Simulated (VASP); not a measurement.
VASP runs on KNbO$_{3}$ (space group P4mm) share one base input (PBE GGA, plane waves, VASP's PBE PAW potentials (set 64)) and change the settings named in each case.

**INCAR**
```
ALGO = Normal
EDIFF = 1E-6
ENCUT = 400
GGA = PE
ISIF = 2
ISMEAR = 0
LASPH = T
LCHARG = F
LMAXMIX = 4
LREAL = F
LWAVE = F
NELM = 100
PREC = Accurate
SIGMA = 0.01
SYSTEM = KNbO3
```

### KPOINTS
```
Automatic mesh
0
Gamma
8 8 8
0 0 0
```

**POSCAR**
```
KNbO3
1
    4.0129700000     0.0000000000     0.0000000000
    0.0000000000     4.0129700000     0.0000000000
    0.0000000000     0.0000000000     4.1102900000
K Nb O
1 1 3
Direct
  0.5000000000   0.5000000000   0.4999500000
  0.0000000000   0.0000000000   0.0149200000
  0.5000000000   0.0000000000   0.9741400000
  0.0000000000   0.5000000000   0.9741400000
  0.0000000000   0.0000000000   0.4716500000
```

POTCAR, in this order: K_sv Nb_sv O (PBE.64 set). Program: vasp_std.

```csv
change,E(σ→0) (eV/atom),pressure (GPa),largest force (eV/Å)
base run,-7.7863,-5.09,0.383
GGA = PS,-8.1462,-10.36,0.434
"GGA_COMPAT = .FALSE., LNONCOLLINEAR = .TRUE., LSORBIT = .TRUE., MAGMOM = 0.0 0.0 0.0 0.0 0.0 0.0 0.0 0.0 0.0 0.0 0.0 0.0 0.0 0.0 0.0, program vasp_ncl",-7.8028,-5.09,0.385
KPOINTS 5×5×5 Γ-centred mesh,-7.7863,-5.07,0.384
"LDAU = .TRUE., LDAUJ = 0 0 0, LDAUL = -1 2 -1, LDAUTYPE = 2, LDAUU = 0 4.0 0",-7.1812,-2.35,0.632
```
 Energies of different potentials or functionals have different zeros.  At 400 eV the pressure can carry a Pulay error.

Left out are runs that ran out of time, are held back, or changed the cell or the kind of run, fixed moments of cells without a moment, rows past the twelfth, gaps on odd meshes, pressures of charged cells and columns that move by less than the noise.

The structure comes from a computed database's KNbO3 entry (P4mm); how it stands against other phases isn't given here. The cell was not relaxed at this level, forces remain on its atoms.
